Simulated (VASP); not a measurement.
Here is the system:

```xyz
1
Lattice="0.0000 2.8200 2.7421 2.7970 0.0000 2.7421 2.7970 2.8200 0.0000" Properties=species:S:1:pos:R:3 pbc="T T T"
Ca     0.0000     0.0000     0.0000
```

These are PBE GGA, VASP's PBE PAW potentials (set 64) (plane waves; VASP 6.6.1) values and carry that method's errors. Numerical set-up: 400 eV cut-off, 10×10×10 Γ-centred mesh, Fermi-Dirac smearing of 0.10 eV, potentials Ca_sv.

**Question.** What does the run give for the energy per atom (σ→0)?

**Answer.** 
The energy per atom (σ→0) is -1931 meV/atom.

The compound is Ca in the fcc structure. The cell was not relaxed at this level, and the lattice is strained from cubic to orthorhombic (Fmmm). The run is one of a series of settings (ISMEAR = -1 against the base run), some of them coarse on purpose.
